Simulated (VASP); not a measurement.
A run of VASP 6.6.1 is set up as follows.

INCAR

```
SYSTEM = Nb3W
PREC = Accurate
ENCUT = 520
EDIFF = 1E-7
ISMEAR = 1
SIGMA = 0.1
LREAL = .FALSE.
LASPH = .TRUE.
NELM = 80
ALGO = Normal
ISIF = 2
LWAVE = .FALSE.
LCHARG = .TRUE.
LDIPOL = .TRUE.
IDIPOL = 3
DIPOL = 0.5 0.5 0.489
GGA = PE
LELF = .TRUE.
LVHAR = .TRUE.
LVACPOTAV = .TRUE.
```

KPOINTS

```
Automatic mesh
0
G
  12 12 1
  0 0 0
```

Contents of POSCAR:

```
Nb3W                                    
1.0
    2.8655568500      0.0000000000      0.0000000000
   -0.9551856200      2.7016728600      0.0000000000
    0.0000000000      0.0000000000     19.8794566000
  Nb              W             
     3     1
Selective dynamics
Direct
     0.0000000000000000    0.0000000000000000    0.3018191199999976   F   F   F
     0.5000000000000000    0.5000000000000000    0.4145401223513058   T   T   T
     0.0000000000000000    0.0000000000000000    0.5311125390646346   T   T   T
     0.0000000000000000    0.0000000000000000    0.6601011055311774   T   T   T
```

Potentials or basis: VASP PAW PBE potentials, release 64 (Nb_sv, W_sv).

The run is started by

```sh
$ cat potpaw_PBE.64/Nb_sv/POTCAR potpaw_PBE.64/W_sv/POTCAR > POTCAR
$ mpirun -np 1 vasp_std > vasp.out
```

(1) Estimate the work function of the upper face.

(2) Estimate the work function of the lower face.

(3) What does it give for the band gap on the k mesh?

(4) What does it give for the largest force?

Results:

(1) 5.01 eV.

(2) 4.54 eV.

(3) none (metal or under the smearing width).

(4) 0.027 eV/Å.

The VASP run behind this needed 5.1 min of wall time on one MPI rank of Intel Xeon Platinum 8375C (Ice Lake). The host was shared with other jobs, which can slow a run.
